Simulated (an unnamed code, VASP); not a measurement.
## AlGaAs2: VASP beside the unnamed code

Aim: how closely do two programs agree when they are given the same cell, functional and k mesh? The cell is generated by rule, not measured, and may not be a known phase. The cell is taken from a series of runs on this material, whose earlier steps may have relaxed, scaled, displaced or heated it; both programs get it as it stands.

Calculated with the unnamed code; plane waves, with VASP 6.6.1 beside it; PBEsol, spin-orbit coupling.

The structure was built from a prototype and need not be the compound's stable phase.

### 1. The starting structure

The structure is tetragonal, space group P-4m2 (No. 115). Conventional cell: a = 4.012 Å, b = 4.012 Å, c = 11.308 Å, α = 90.00°, β = 90.00°, γ = 90.00°. Nearest to Ga lie 4 As at 2.45 Å. As has 4 Ga at 2.45 Å nearest. As has 2 Al at 2.45 Å and 2 Ga at 2.45 Å nearest. Nearest to As lie 4 Al at 2.46 Å. Al has 4 As at 2.45 to 2.46 Å nearest. It derives from GaAs. Farther neighbours are not listed.

### 2. The unnamed code: single point, PBEsol, spin-orbit coupling

The unnamed code runs on its fully relativistic PAW (standard-fr) files.

A single point takes one fixed geometry, so differences don't come from the geometry; what else differs is listed under the comparison.

Input file input.yaml:

```yaml
crystal:
  lattice:
    - [4.0120320543, 0.0, 0.0]
    - [0.0, 4.0121092256, 0.0]
    - [0.0, 0.0, 11.3078709731]
  atoms:
    - { symbol: Ga, position: [0.0, 0.0, 0.0626570106] }
    - { symbol: As, position: [0.5, 0.0, 0.1872739723] }
    - { symbol: Ga, position: [0.5, 0.5, 0.3118804837] }
    - { symbol: As, position: [0.0, 0.5, 0.4369493004] }
    - { symbol: Al, position: [0.0, 0.0, 0.5619231125] }
    - { symbol: As, position: [0.5, 0.0, 0.6872612803] }
    - { symbol: Al, position: [0.5, 0.5, 0.8125963987] }
    - { symbol: As, position: [0.0, 0.5, 0.9375759023] }
kpoints:
  mp_grid: { grid: [6, 6, 2] }
  band_path:
    path:
      - [0.0, 0.0, 0.0]
      - [0.5, 0.0, 0.0]
      - [0.5, 0.5, 0.0]
      - [0.0, 0.5, 0.0]
      - [0.0, 0.0, 0.5]
      - [0.5, 0.0, 0.5]
      - [0.5, 0.5, 0.5]
      - [0.0, 0.5, 0.5]
    npoints: 1
hamiltonian:
  xc: pbesol
scf:
  occupations: { method: fermi_dirac, width: 0.02 }
  n_extra_bands: 12
magnetization:
  noncollinear: true
  spin_orbit: true
output:
  eigenvalues: true
  forces: true
  stress: true
```

On the command line:

```sh
dft run input.yaml --threads 3 --pin off --max-ram 92160MiB --backend cuda --devices 1 --max-vram 13GiB --events-out ev --progress --plain --runs-dir out
```

Numbers of over 12 decimals in the logs are rounded to 6 here.

The log of the run:

```text
Warning: 4 symmetry operations that the atoms keep within the bar at which the run's group was sought (crystal.symmetry.tolerance 1.0e-5, or twice it) were not taken beside the 4 unitary ones that the detection took (of a slab, those that keep its plane). If the more symmetric cell is meant, write the vectors of crystal.lattice to more decimals, or, with the positions in fractional coordinates, give it by lengths and [...]
scf.n_extra_bands = 12 over 92 filled bands (N_el = 92.0): the run solves 104 bands
GPUs: using 1 of 1 available (devices: 1).
Engine: dft, x86_64-unknown-linux-gnu
Pseudopotentials: kind: paw_fr
Pseudopotential: Ga, paw_fr, valence charge 13, recommended cutoff 420 eV (normal), Ga.paw#standard-fr
Pseudopotential: As, paw_fr, valence charge 15, recommended cutoff 420 eV (normal), As.paw#standard-fr
Pseudopotential: Al, paw_fr, valence charge 3, recommended cutoff 420 eV (normal), Al.paw#standard-fr
Functional definition: PBEsol
  exchange = pbesol_x
  correlation = pbesol_c
non-collinear run that drives no moment, with spin-orbit: no starting moment large enough to seed its density (crystal.atoms[].spin), no starting occupations that ask for one, no magnetisation constraint and no magnetic field, so the semilocal B_xc is pinned to zero
device memory: the entry about to start is reckoned to put 6.9 GiB on a device that reports 53.1 GiB free (of which the cap on the GPU budget leaves the run 13.0 GiB)
GPU FFT provider: cuFFT
GPU libraries: cuBLAS 13.8.2, cuFFT 12.4.0, cuSOLVER 12.3.4
Crystal: 8 atoms, lattice volume = 182.020 Å³
Basis set: ecut = 420 eV, 3549 PW (Γ), exchange–correlation on 54×54×160 points (8 copies of the dense FFT grid, shifted against one another)
Bands: 104, of which v1, the nominal top of the filled ones, is band 92 counted from 1 (91 counted from 0)
Symmetry: 4 space group operations + 4 with time reversal
Magnetic group: BNS 25.58 (UNI 156), of the structure as read, at distance tolerance 5.7e-5 Å
k-points: 32 of 72
Projection manifold: j_resolved (fully-relativistic pseudo-atomic orbitals)
Non-local potential: Ga, projectors of the file, l = 0: 2, l = 1: 4, l = 2: 6, l = 3: 2
Non-local potential: As, projectors of the file, l = 0: 2, l = 1: 4, l = 2: 6, l = 3: 2
Non-local potential: Al, projectors of the file, l = 0: 2, l = 1: 4, l = 2: 2
PAW form: soft (Blöchl's): semilocal exchange-correlation on the pseudo side does not see the compensation charge
PAW frozen core: Ga, regenerated for the run's functional, and the local potential with it (the file was generated under x = pbe(κ = 0.804, μ = 0.219515), c = pbe(β = 0.066725))
PAW frozen core: As, regenerated for the run's functional, and the local potential with it (the file was generated under x = pbe(κ = 0.804, μ = 0.219515), c = pbe(β = 0.066725))
PAW frozen core: Al, regenerated for the run's functional, and the local potential with it (the file was generated under x = pbe(κ = 0.804, μ = 0.219515), c = pbe(β = 0.066725))
PAW one-centre angular grid: Ga, 590 points (default); XC on 64 Gauss nodes
PAW one-centre angular grid: As, 590 points (default); XC on 64 Gauss nodes
PAW one-centre angular grid: Al, 110 points (default); XC on 64 Gauss nodes
Initial density: superposition of atomic densities (chi_scale 0.1, normalization cell, long waves kept (reshape's long-wave potential 0.20 eV rms))
Initial wavefunctions: pseudopotential atomic-orbital guess
GPU buffer pool allocated for 58320 grid points (all kernels)
GPU transforms: local potential and band sums: pruned to the plane-wave sphere, on 27×27×75
Functional: x = pbesol(κ = 0.804, μ = 0.123457), c = pbesol(β = 0.046)
SCF iter   1: F=—  HF=-27791.761999 eV  |F-HF|=—  |Δ(HF+E_count)|=         —  Δρ=3.83e-2  dr2=2.26e0  dr2_m=0.00e0 (ungated)  ethr=3.10e-3  |M|=0.00e0 ∫|m|=0.00e0 μB  |m|>n=0.0e0 m-floor=0.0e0 τ_xc=0.0e0  β_m=0.30  ⟨swp⟩=6.6  Hψ=14854  notcnv=0
preconditioner: auto → Resta (q_TF=auto, 2.435 Å⁻¹)  ε∞=3.7  [insulator: Δε(μ)=1.061 eV  Ē_g=12.159 eV  σ=0.020 eV  W_gap=1.00  n_scr=48 (ndim 8)  ℏωp=19.8 eV  f_vac=0.000  D(μ)=0.00/eV (n_scr^D=0)  ε∞_Penn≈3.7]
spin=Noncollinear: Resta preconditioning applied to the charge; magnetization (m_x, m_y, m_z) channels mix plain (no charge-response kernel on spin).
SCF iter   2: F=—  HF=-27791.504473 eV  |F-HF|=—  |Δ(HF+E_count)|=   2.58e-1  Δρ=2.79e-2  dr2=1.20e0  dr2_m=0.00e0 (ungated)  ethr=2.46e-3  |M|=0.00e0 ∫|m|=0.00e0 μB  |m|>n=0.0e0 m-floor=0.0e0 τ_xc=0.0e0  β_m=0.65  ⟨swp⟩=1.0  Hψ=3938  notcnv=0  defer=26
SCF iter   3: F=—  HF=-27791.217093 eV  |F-HF|=—  |Δ(HF+E_count)|=   2.87e-1  Δρ=4.47e-3  dr2=4.79e-2  dr2_m=0.00e0 (ungated)  ethr=1.30e-3  |M|=0.00e0 ∫|m|=0.00e0 μB  |m|>n=0.0e0 m-floor=0.0e0 τ_xc=0.0e0  β_m=0.58  ⟨swp⟩=2.0  Hψ=4161  notcnv=0  defer=136
SCF iter   4: F=—  HF=-27791.196718 eV  |F-HF|=—  |Δ(HF+E_count)|=   2.04e-2  Δρ=2.07e-3  dr2=6.22e-3  dr2_m=0.00e0 (ungated)  ethr=5.20e-5  |M|=0.00e0 ∫|m|=0.00e0 μB  |m|>n=0.0e0 m-floor=0.0e0 τ_xc=0.0e0  β_m=0.68  ⟨swp⟩=3.1  Hψ=5282  notcnv=0  defer=164
SCF iter   5: F=—  HF=-27791.199753 eV  |F-HF|=—  |Δ(HF+E_count)|=   3.03e-3  Δρ=6.31e-4  dr2=1.00e-3  dr2_m=0.00e0 (ungated)  ethr=6.76e-6  |M|=0.00e0 ∫|m|=0.00e0 μB  |m|>n=0.0e0 m-floor=0.0e0 τ_xc=0.0e0  β_m=0.77  ⟨swp⟩=2.0  Hψ=5040  notcnv=0  defer=164
SCF iter   6: F=—  HF=-27791.200070 eV  |F-HF|=—  |Δ(HF+E_count)|=   3.17e-4  Δρ=1.62e-4  dr2=6.42e-5  dr2_m=0.00e0 (ungated)  ethr=1.09e-6  |M|=0.00e0 ∫|m|=0.00e0 μB  |m|>n=0.0e0 m-floor=0.0e0 τ_xc=0.0e0  β_m=0.81  ⟨swp⟩=2.0  Hψ=4858  notcnv=0  defer=164
SCF iter   7: F=—  HF=-27791.200387 eV  |F-HF|=—  |Δ(HF+E_count)|=   3.18e-4  Δρ=5.58e-5  dr2=4.99e-6  dr2_m=0.00e0 (ungated)  ethr=6.98e-8  |M|=0.00e0 ∫|m|=0.00e0 μB  |m|>n=0.0e0 m-floor=0.0e0 τ_xc=0.0e0  β_m=0.76  ⟨swp⟩=2.0  Hψ=6262  notcnv=0  defer=164
SCF iter   8: F=—  HF=-27791.200390 eV  |F-HF|=—  |Δ(HF+E_count)|=   2.40e-6  Δρ=1.99e-5  dr2=5.59e-7  dr2_m=0.00e0 (ungated)  ethr=5.42e-9  |M|=0.00e0 ∫|m|=0.00e0 μB  |m|>n=0.0e0 m-floor=0.0e0 τ_xc=0.0e0  β_m=0.80  ⟨swp⟩=2.0  Hψ=6108  notcnv=0  defer=164
SCF iter   9: F=-27791.200390 eV  HF=-27791.200390 eV  |F-HF|=2.21e-8  |Δ(HF+E_count)|=   2.35e-7  Δρ=3.39e-6  dr2=2.37e-8  dr2_m=0.00e0 (ungated)  ethr=1.09e-10  |M|=0.00e0 ∫|m|=0.00e0 μB  |m|>n=0.0e0 m-floor=0.0e0 τ_xc=0.0e0  ⟨swp⟩=11.0  Hψ=15116  notcnv=0
SCF 1 converged in 9 iterations: F = -27791.200390 eV  dr2 = 2.37e-8
  greatest PAW one-centre occupation: 0.999 electrons in one spin orbital (limit 2), on the As atom at site 1 (counted from 0), in its partial waves of l = 2
device memory: the entry about to start is reckoned to put 4.3 GiB on a device that reports 50.2 GiB free (of which the cap on the GPU budget leaves the run 13.0 GiB)
NSCF: frozen V_eff on 8 k-points
SCF converged after 9 iterations
Magnetization: |M| = 0.0000 μB,  M = (+0.0000, +0.0000, +0.0000) μB
Absolute magnetization: 0.0000 μB (∫|m|)
  site 0: m = (+0.0000, +0.0000, +0.0000) μB, |m| = 0.0000 μB  (R = 1.01 Å)
  site 1: m = (+0.0000, +0.0000, +0.0000) μB, |m| = 0.0000 μB  (R = 1.01 Å)
  site 2: m = (+0.0000, +0.0000, +0.0000) μB, |m| = 0.0000 μB  (R = 1.01 Å)
  site 3: m = (+0.0000, +0.0000, +0.0000) μB, |m| = 0.0000 μB  (R = 1.01 Å)
  site 4: m = (+0.0000, +0.0000, +0.0000) μB, |m| = 0.0000 μB  (R = 1.01 Å)
  site 5: m = (+0.0000, +0.0000, +0.0000) μB, |m| = 0.0000 μB  (R = 1.01 Å)
  site 6: m = (+0.0000, +0.0000, +0.0000) μB, |m| = 0.0000 μB  (R = 1.01 Å)
  site 7: m = (+0.0000, +0.0000, +0.0000) μB, |m| = 0.0000 μB  (R = 1.01 Å)
Free energy (F): -27791.200390 eV
Harris-Foulkes:  -27791.200390 eV  (|F-HF|=2.21e-8)
Internal energy: -27791.200390 eV  (E = F + TS)
E sigma→0 (E₀):  -27791.200390 eV
Fermi energy:    7.693478 eV
--- Per-component energies (eV) ---
  E_band       = -1187.806959
  E_kinetic    = 691.936923
  E_local      = -13454.994037  (includes V_loc(G=0)·N_el)
  E_nonlocal   = -1798.080134
  E_hartree    = 6887.302914
  E_xc         = -530.220111
  E_vxc        = -491.224540  (∫ρ·V_xc dr)
  E_paw        = -11984.505852  (= ΣΔE_a)
  E_vpaw       = 89.956059  (= ΣTr[D̂ρ^β])
  E_aug_tail   = -0.000253  (compensation charges beyond the density's cutoff)
  E_ewald      = -7608.289572
  E_core_change = 5.649732  (= ΣΔE_core)
  E_smearing   = -0.000000  (= −TS)
  E_closure    = -0.000000  (closes the sum)
  Σ components = -27791.200390   (vs F -27791.200390, Δ=0.00e0)
--- Forces (eV/Å), atoms counted from 1 ---
  atom   1  Ga     0.00000000     0.00000000     0.00035006
  atom   2  As     0.00000000     0.00000000    -0.00062573
  atom   3  Ga     0.00000000     0.00000000    -0.00091462
  atom   4  As    -0.00000000     0.00000000    -0.00162847
  atom   5  Al    -0.00000000     0.00000000    -0.00086539
  atom   6  As     0.00000000    -0.00000000    -0.00001768
  atom   7  Al     0.00000000     0.00000000     0.00124630
  atom   8  As     0.00000000    -0.00000000     0.00245550
  max |Σ_I F_I| component: 1.21e-8 eV/Å
--- Stress (GPa, compression-positive) ---
       -0.008455       0.000000      -0.000000
        0.000000      -0.010849       0.000000
       -0.000000       0.000000      -0.010087
  P = ⅓ Tr σ = -0.0098 GPa (-0.098 kbar)
--- Band table (eV; the first three rows and the last of 32) ---
  k-point 0: bands = [... 88 lower, 7.2033, 7.2033, 7.2043, 7.2043, 8.1693, 8.1693, 8.4303, 8.4303, ... 8 higher]
  k-point 1: bands = [... 88 lower, 6.5579, 6.5579, 6.7234, 6.7234, 8.4805, 8.4805, 8.7987, 8.7987, ... 8 higher]
  k-point 2: bands = [... 88 lower, 6.4739, 6.5217, 7.0241, 7.0291, 8.8124, 8.8203, 9.2905, 9.3074, ... 8 higher]
  k-point 31: bands = [... 88 lower, 4.3250, 4.3250, 4.3567, 4.3567, 9.2661, 9.2661, 9.4959, 9.4959, ... 8 higher]
```

Elapsed: 9.5 s, on 1 × NVIDIA H100 80GB HBM3 (shared by up to 6 runs) with 3 threads of AMD EPYC 7R13 (Zen 3), shared host; peak memory 1.1 GiB.

[end of part 1 of 2]

[Lines on the potential files, build, host, timing and source positions are cut from VASP's logs without a mark.]

[Logs are printed without paths, hosts, clocks, repeated set-up lines and the standing remarks that a program may print on its own settings, such as how far it seeks lower states.]

[Hosts, paths, dates, database ids (printed as entryN), source tags and the programs' standing remarks are cut or masked in the printed files.]

[VASP runs that did not converge can be left out without a line of their own.]
